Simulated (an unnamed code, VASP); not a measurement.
# Al7Cu (Al(100)-(2x1)-Cu surface alloy): VASP beside the unnamed code, part 2 of 2

One calculation is typed for both programs; each brings its own data sets and cutoff. How far apart do they land? The cell is taken from a series of runs on this material, whose earlier steps may have relaxed, scaled, displaced or heated it; both programs get it as it stands.

VASP 6.6.1 and the unnamed code.

So far, work function top: step 4 (side by side) 4.59.

**5. The unnamed code: relaxation, PBE with D3(BJ)**

Level of this step: the unnamed code beside VASP: Kohn-Sham DFT, plane waves, PBE with D3(BJ) (unnamed code).

This run makes the geometry at which the two programs are then compared.

The cell is taken from a series of runs on this material, whose earlier steps may have relaxed, scaled, displaced or heated it; both programs get it as it stands.

File input.yaml:

```yaml
crystal:
  lattice:
    - [5.7275649276, 0.0, 0.0]
    - [0.0, 2.8637824638, 0.0]
    - [0.0, 0.0, 23.551]
  atoms:
    - { symbol: Al, position: [0.25, 0.5, 0.3609188569] }
    - { symbol: Al, position: [0.75, 0.5, 0.3609188569] }
    - { symbol: Al, position: [0.0, 0.0, 0.446902467] }
    - { symbol: Al, position: [0.5, 0.0, 0.446902467] }
    - { symbol: Al, position: [0.25, 0.5, 0.532886077] }
    - { symbol: Al, position: [0.75, 0.5, 0.532886077] }
    - { symbol: Al, position: [0.0, 0.0, 0.6188696871] }
    - { symbol: Cu, position: [0.5, 0.0, 0.6390811431] }
kpoints:
  mp_grid: { grid: [5, 10, 1] }
hamiltonian:
  xc: pbe
  dispersion: d3bj
scf:
  occupations: { method: fermi_dirac, width: 0.1 }
  convergence: { dr2_threshold: 1.0e-08 }
efield:
  axis: 3
  dipole_correction: true
  ramp_position: 0.97
  ramp_width: 0.06
relax:
  f_tol: 0.015
  max_steps: 90
  constraints: [{ sites: [0, 1, 2, 3] }]
output:
  write_potential: true
  write_density: true
  volumetric_format: npy
```

The run is started by

```bash
$ dft run input.yaml --threads 2 --pin off --max-ram 3072MiB --backend cpu --events-out ev --progress --plain --runs-dir out
```

Numbers of over 12 decimals in the logs are rounded to 6 here.

What it wrote:

```text
[...]
Crystal: 8 atoms, lattice volume = 386.295 Å³
Basis set: ecut = 420 eV, 7573 PW (Γ), exchange–correlation on 80×40×320 points (8 copies of the dense FFT grid, shifted against one another)
Bands: 28, of which v1, the nominal top of the filled ones, is band 20 counted from 1 (19 counted from 0)
Symmetry: 4 space group operations
[...]
atoms:
    - { symbol: Al, position: [0.25, 0.5, 0.360919] }
    - { symbol: Al, position: [0.75, 0.5, 0.360919] }
    - { symbol: Al, position: [0.0, 0.0, 0.446902467] }
    - { symbol: Al, position: [0.5, 0.0, 0.446902467] }
    - { symbol: Al, position: [0.244185, 0.5, 0.535423] }
    - { symbol: Al, position: [0.755815, 0.5, 0.535423] }
    - { symbol: Al, position: [0.0, 0.0, 0.621642] }
    - { symbol: Cu, position: [0.5, 0.0, 0.598404] }
[key lines of the parts left out:]
SCF converged after 8 iterations
Free energy (F): -10387.734776 eV
Fermi energy:    0.033421 eV
Dipole field:    D = -0.001628 V/Å  (p = -0.003475 e·Å, saw-weighted, corrected)
Work function:   Φ+ = 4.3990 eV   Φ− = 4.3606 eV
```

Run time: 2.1 min. Hardware: 2 threads of Arm Neoverse N1, shared host; peak memory 0.57 GiB.

**6. VASP: single point, PBE with D3(BJ)**

The same cell, functional, mesh and smearing now go to VASP, with its own data sets and cutoff.

File INCAR:

```
SYSTEM = Al7Cu
PREC = Accurate
ENCUT = 520
EDIFF = 1E-06
NELM = 120
ISMEAR = -1
SIGMA = 0.1
LREAL = .FALSE.
ALGO = Normal
GGA = PE
IVDW = 12
NBANDS = 24
LASPH = .TRUE.
LORBIT = 11
LWAVE = .FALSE.
LCHARG = .FALSE.
ISIF = 2
LDIPOL = .TRUE.
IDIPOL = 3
DIPOL = 0.5 0.5 0.492
LVHAR = .TRUE.
GGA_COMPAT = .FALSE.
NELMDL = -8
KPAR = 2
```

File POSCAR:

```
Al7Cu
1.0
    5.7275649276      0.0000000000      0.0000000000
    0.0000000000      2.8637824638      0.0000000000
    0.0000000000      0.0000000000     23.5510000000
Al Cu
7 1
Direct
    0.2499998722      0.5000000000      0.3609188569
    0.7499999658      0.5000000000      0.3609188569
    0.9999999190      0.0000000000      0.4469024670
    0.4999999190      0.0000000000      0.4469024670
    0.2499998722      0.5000000000      0.5328860770
    0.7499999658      0.5000000000      0.5328860770
    0.9999999190      0.0000000000      0.6188696871
    0.4999999190      0.0000000000      0.6390811431
```

File KPOINTS:

```
Automatic mesh
0
Gamma
5 10 1
0 0 0
```

The projector-augmented-wave data sets are Al and Cu (PBE family, release 64).

The run is started by

```bash
$ mpirun -np 2 vasp_std
```

What it wrote:

```text
[banner, memory and clock lines left out]
running    2 mpi-ranks, on    1 nodes
[...]
LDA part: xc-table for (Slater+PW92), standard interpolation
 POSCAR, INCAR and KPOINTS ok, starting setup
[...]
entering main loop
       N       E                     dE             d eps       ncg     rms          rms(c)
DAV:   1     0.150202387360E+03    0.15020E+03   -0.99883E+03   864   0.993E+02
DAV:   2    -0.213524235152E+02   -0.17155E+03   -0.15748E+03  1016   0.201E+02
DAV:   3    -0.308177195623E+02   -0.94653E+01   -0.87713E+01  1160   0.529E+01
DAV:   4    -0.312739760406E+02   -0.45626E+00   -0.45342E+00  1320   0.141E+01
[...]
DAV:  30    -0.272560293011E+02   -0.93723E-05   -0.10974E-06   784   0.253E-02    0.276E-03
DAV:  31    -0.272560336311E+02   -0.43301E-05   -0.57155E-07   760   0.147E-02    0.883E-04
DAV:  32    -0.272560343093E+02   -0.67818E-06   -0.89169E-08   720   0.497E-03
   1 F= -.29169248E+02 E0= -.29111059E+02  d E =-.116377E+00
```

Hardware: 2 MPI ranks of AMD EPYC 9R45 (Zen 5), shared host.

OUTCAR, selected parts (step 6):

```text
 Edisp (eV)   -1.91321

  Total      -9.45523    -7.29001    -1.57702     0.00000     0.00000     0.00000
  in kB     -39.21600   -30.23564    -6.54077     0.00000     0.00000     0.00000
  external pressure =      -25.33 kB  Pullay stress =        0.00 kB

 POSITION                                       TOTAL-FORCE (eV/Angst)
 -----------------------------------------------------------------------------------
      1.43189      1.43189      8.50000         0.004022      0.000000     -0.124366
      4.29567      1.43189      8.50000        -0.004022     -0.000000     -0.124366
      5.72756      0.00000     10.52500         0.000000     -0.000000      0.026023
      2.86378      0.00000     10.52500         0.000000     -0.000000      0.046382
      1.43189      1.43189     12.55000         0.230348     -0.000000      0.558703
      4.29567      1.43189     12.55000        -0.230348     -0.000000      0.558703
      5.72756      0.00000     14.57500         0.000000     -0.000000      0.133162
      2.86378      0.00000     15.05100         0.000000     -0.000000     -1.074241
 -----------------------------------------------------------------------------------
    total drift:                                0.000048     -0.000000     -0.000280

  FREE ENERGIE OF THE ION-ELECTRON SYSTEM (eV)
  ---------------------------------------------------
  free  energy   TOTEN  =       -29.1692477316 eV

  energy  without entropy=      -29.0528711082  energy(sigma->0) =      -29.11105942

[... 1 part as in an earlier step ...]

[... 2 further parts left out ...]
[key lines of the parts left out:]
E-fermi :  -0.2217
```

Dispersion corrections of this kind ignore metallic screening and tend to overbind metals.

**7. Side by side**

Forces (eV/Å; atoms numbered as in POSCAR):

| atom | unnamed code x, y, z | VASP x, y, z |
| --- | --- | --- |
| Al1 | 0.004, 0.000, -0.125 | 0.004, 0.000, -0.124 |
| Al2 | -0.004, 0.000, -0.125 | -0.004, 0.000, -0.124 |
| Al3 | 0.000, 0.000, 0.026 | 0.000, 0.000, 0.026 |
| Al4 | 0.000, 0.000, 0.046 | 0.000, 0.000, 0.046 |
| Al5 | 0.231, 0.000, 0.562 | 0.230, 0.000, 0.559 |
| Al6 | -0.231, 0.000, 0.562 | -0.230, 0.000, 0.559 |
| Al7 | 0.000, 0.000, 0.137 | 0.000, 0.000, 0.133 |
| Cu8 | 0.000, 0.000, -1.085 | 0.000, 0.000, -1.074 |

The forces differ by 2.5 meV/Å r.m.s., which is 0.9 % of the r.m.s. force of 0.28 eV/Å (both taken over all components).

**8. The unnamed code: single point, PBE with D3(BJ)**

With cell and atoms fixed, the geometry can't cause a difference; cores, projectors, grids and the points listed under the comparison can.

The cell is taken from a series of runs on this material, whose earlier steps may have relaxed, scaled, displaced or heated it; both programs get it as it stands.

File input.yaml:

```yaml
crystal:
  lattice:
    - [5.7275649276, 0.0, 0.0]
    - [0.0, 2.8637824638, 0.0]
    - [0.0, 0.0, 23.551]
  atoms:
    - { symbol: Al, position: [0.25, 0.5, 0.3609188569] }
    - { symbol: Al, position: [0.75, 0.5, 0.3609188569] }
    - { symbol: Al, position: [0.0, 0.0, 0.446902467] }
    - { symbol: Al, position: [0.5, 0.0, 0.446902467] }
    - { symbol: Al, position: [0.2441845787, 0.5, 0.5354228688] }
    - { symbol: Al, position: [0.7558154213, 0.5, 0.5354228688] }
    - { symbol: Al, position: [0.0, 0.0, 0.6216422204] }
    - { symbol: Cu, position: [0.5, 0.0, 0.5984044488] }
kpoints:
  mp_grid: { grid: [10, 20, 1] }
hamiltonian:
  xc: pbe
  dispersion: d3bj
scf:
  occupations: { method: fermi_dirac, width: 0.05 }
  convergence: { dr2_threshold: 1.0e-09 }
  n_extra_bands: 18
efield:
  axis: 3
  dipole_correction: true
  ramp_position: 0.97
  ramp_width: 0.06
output:
  band_densities:
    - { e_range: [-0.05, 0] }
    - { e_range: [-0.4, 0] }
    - { e_range: [-1.2, 0] }
    - { e_range: [0, 0.05] }
    - { e_range: [0, 0.4] }
    - { e_range: [0, 1.2] }
    - { e_range: [-2.0, -1.8] }
    - { e_range: [-1.8, -1.6] }
    - { e_range: [-1.6, -1.4] }
    - { e_range: [-1.4, -1.2] }
    - { e_range: [-1.2, -1.0] }
    - { e_range: [-1.0, -0.8] }
    - { e_range: [-0.8, -0.6] }
    - { e_range: [-0.6, -0.4] }
    - { e_range: [-0.4, -0.2] }
    - { e_range: [-0.2, 0.0] }
    - { e_range: [0.0, 0.2] }
    - { e_range: [0.2, 0.4] }
    - { e_range: [0.4, 0.6] }
    - { e_range: [0.6, 0.8] }
    - { e_range: [0.8, 1.0] }
    - { e_range: [1.0, 1.2] }
    - { e_range: [1.2, 1.4] }
    - { e_range: [1.4, 1.6] }
    - { e_range: [1.6, 1.8] }
    - { e_range: [1.8, 2.0] }
  band_residual_tolerance: 0.0001
  dos: { projected: true, e_range: [-5, 4] }
  write_potential: true
  write_density: true
  volumetric_format: npy
```

The run is started by

```bash
$ dft run input.yaml --threads 2 --pin off --max-ram 3072MiB --backend cpu --events-out ev --progress --plain --runs-dir out
```

What it wrote:

```text
[...]
Crystal: 8 atoms, lattice volume = 386.295 Å³
Basis set: ecut = 420 eV, 7573 PW (Γ)
Bands: 38, of which v1, the nominal top of the filled ones, is band 20 counted from 1 (19 counted from 0)
Symmetry: 4 space group operations
[...]
k-points: 66 of 200
[...]
e_range: [1.2, 1.4]                           0.900000             3.4e-5           0
  e_range: [1.4, 1.6]                           0.750000             3.1e-5           0
  e_range: [1.6, 1.8]                           0.580000             3.4e-5           0
  e_range: [1.8, 2]                             0.660000             2.5e-5           0
[key lines of the parts left out:]
SCF converged after 9 iterations
Free energy (F): -10387.705798 eV
Fermi energy:    0.021359 eV
Dipole field:    D = -0.002214 V/Å  (p = -0.004726 e·Å, saw-weighted, corrected)
Work function:   Φ+ = 4.3912 eV   Φ− = 4.3391 eV
```

Wall time 2 min (2 threads of Arm Neoverse N1, shared host); peak memory 1.3 GiB.

**9. VASP: single point, PBE with D3(BJ)**

The same cell, functional, mesh and smearing now go to VASP, with its own data sets and cutoff.

Edit INCAR of step 6 so:

```diff
@@ -6,3 +6,3 @@
 ISMEAR = -1
-SIGMA = 0.1
+SIGMA = 0.05
 LREAL = .FALSE.
@@ -19,3 +19,3 @@
 IDIPOL = 3
-DIPOL = 0.5 0.5 0.492
+DIPOL = 0.5 0.5 0.489
 LVHAR = .TRUE.
```

File POSCAR:

```
Al7Cu
1.0
    5.7275649276      0.0000000000      0.0000000000
    0.0000000000      2.8637824638      0.0000000000
    0.0000000000      0.0000000000     23.5510000000
Al Cu
7 1
Direct
    0.2500000000      0.5000000000      0.3609188569
    0.7500000000      0.5000000000      0.3609188569
    0.0000000000      0.0000000000      0.4469024670
    0.5000000000      0.0000000000      0.4469024670
    0.2441845787      0.5000000000      0.5354228688
    0.7558154213      0.5000000000      0.5354228688
    0.0000000000      0.0000000000      0.6216422204
    0.5000000000      0.0000000000      0.5984044488
```

File KPOINTS:

```
Automatic mesh
0
Gamma
10 20 1
0 0 0
```

The run is started by

```bash
$ mpirun -np 2 vasp_std
```

What it wrote:

```text
[... set-up lines as in an earlier step ...]
 entering main loop
       N       E                     dE             d eps       ncg     rms          rms(c)
DAV:   1     0.156062254841E+03    0.15606E+03   -0.10025E+04  3168   0.990E+02
DAV:   2    -0.214620514996E+02   -0.17752E+03   -0.16433E+03  3760   0.206E+02
DAV:   3    -0.309770106853E+02   -0.95150E+01   -0.90047E+01  4160   0.553E+01
DAV:   4    -0.314446968311E+02   -0.46769E+00   -0.46574E+00  4800   0.151E+01
[...]
DAV:  29    -0.279823299307E+02   -0.10462E-05   -0.10841E-07  2392   0.645E-03    0.478E-04
DAV:  30    -0.279823319417E+02   -0.20109E-05   -0.10935E-07  2320   0.317E-03    0.195E-04
DAV:  31    -0.279823321710E+02   -0.22939E-06   -0.25275E-08  2456   0.114E-03
   1 F= -.29975153E+02 E0= -.29960829E+02  d E =-.286492E-01
```

OUTCAR, selected parts (step 9):

```text
 Edisp (eV)   -1.99282

  Total      -6.22731    -5.61739    -1.14024     0.00000     0.00000     0.00000
  in kB     -25.82805   -23.29838    -4.72919     0.00000     0.00000     0.00000
  external pressure =      -17.95 kB  Pullay stress =        0.00 kB

 POSITION                                       TOTAL-FORCE (eV/Angst)
 -----------------------------------------------------------------------------------
      1.43189      1.43189      8.50000        -0.020402     -0.000000      0.042651
      4.29567      1.43189      8.50000         0.020402     -0.000000      0.042651
      0.00000      0.00000     10.52500         0.000000     -0.000000      0.100683
      2.86378      0.00000     10.52500         0.000000     -0.000000      0.202486
      1.39858      1.43189     12.60974        -0.088241      0.000000     -0.158679
      4.32898      1.43189     12.60974         0.088241     -0.000000     -0.158679
      0.00000      0.00000     14.64030         0.000000     -0.000000     -0.051662
      2.86378      0.00000     14.09302         0.000000     -0.000000     -0.019450
 -----------------------------------------------------------------------------------
    total drift:                                0.000000      0.000000     -0.001041

  FREE ENERGIE OF THE ION-ELECTRON SYSTEM (eV)
  ---------------------------------------------------
  free  energy   TOTEN  =       -29.9751533974 eV

  energy  without entropy=      -29.9465041536  energy(sigma->0) =      -29.96082878

[... 2 parts as in an earlier step ...]

[... 1 further part left out ...]
[key lines of the parts left out:]
E-fermi :  -0.2402
```

**10. Side by side**

The two programs side by side:

| quantity | unnamed code | VASP | difference |
| --- | --- | --- | --- |
| work function, lower of the two faces (eV) | 4.34 | 4.34 | 0.00 |
| work function, higher of the two faces (eV) | 4.39 | 4.39 | 0.00 |

**11. Summary of results**

```
difference in work function, higher of the two faces (single point, LDA)             : 0.0046 eV
r.m.s. force difference (single point, PBE with D3(BJ))                              : 0.89 % of the r.m.s. force
difference in work function, higher of the two faces (single point, PBE with D3(BJ)) : 0.0030 eV
```

In words: The r.m.s. force difference is 0.89 % of the r.m.s. force (single point, PBE with D3(BJ)), within the 3 % picked in this series as the mark of a large difference. 1 further run of this series is not shown here. Such differences can come from data sets, numerical settings and the points named under the comparisons, not from the functional's error against experiment.

[Lines on the potential files, build, host, timing and source positions are cut from VASP's logs without a mark.]

[Logs are printed without paths, hosts, clocks, repeated set-up lines and the standing remarks that a program may print on its own settings, such as how far it seeks lower states.]

[Hosts, paths, dates, database ids (printed as entryN), source tags and the programs' standing remarks are cut or masked in the printed files.]
